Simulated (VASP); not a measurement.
Here is the system:

```xyz
6
Lattice="3.3792 0.0000 0.0000 0.0000 4.4268 0.0000 0.0000 0.0000 5.3998" Properties=species:S:1:pos:R:3 pbc="T T T"
Fe     0.0000     0.0000     0.0000
Fe     1.6896     2.2134     2.6999
S      0.0000     0.8852     2.0437
S      1.6896     3.0986     0.6562
S      1.6896     1.3282     4.7436
S      0.0000     3.5416     3.3561
```

Method: r2SCAN meta-GGA, VASP's PBE PAW potentials (set 64) (plane waves; VASP). Run with 400 eV cut-off, 7×6×5 Γ-centred mesh, tetrahedra with Blöchl corrections, potentials Fe S.

The path is coarsely sampled, so an indirect gap can come out somewhat too large.

Question: What does the run give for the energy per atom (σ→0), band gap (over mesh and band path) with the smallest direct gap where there is one?

Answer: 
* **band gap (over mesh and band path)**: 1.33 eV
* **smallest direct gap (over mesh and band path)**: 1.69 eV
* **energy per atom (σ→0)**: -10.644 eV/atom

Total energies compare only between runs with the same potentials, cut-off and functional.

The compound is FeS2 in the marcasite structure. It was relaxed first. The run is not spin-polarised, so no magnetic state was tried.
